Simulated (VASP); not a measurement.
Method: PBE GGA, VASP's PBE PAW potentials (set 64) (plane waves; VASP 6.6.1). For the first row: Numerical set-up: 520 eV cut-off, 12×12×7 Γ-centred mesh, first-order Methfessel-Paxton smearing of 0.10 eV, potentials Tl_d.

| system | energy (eV/atom) |
|---|---|
| Tl (hcp) | -2.2283 |
| Tl atom | -0.2217 |

Atoms are spin-polarised in a large box without symmetry, with the spin fixed by Hund's rule, and may not be in the lowest state of each functional; no zero-point energy is added.  Spin-orbit coupling is left out, which shifts such energies by up to tenths of an eV for the heavy elements here.

Question: Using the energies in the table, work out the cohesive energy per atom of Tl.

Answer: The references average (2×(-0.2217))/2 = -0.2217 eV, so the cohesive energy is -0.2217 − (-2.2283) = 2.007 eV/atom. Measured: 1.880 eV/atom at 0 K (as given by Kittel, Introduction to Solid State Physics (2005); 0 K, 1 atm; zero-point vibration energy not added).

The compound is Tl in the hcp structure.
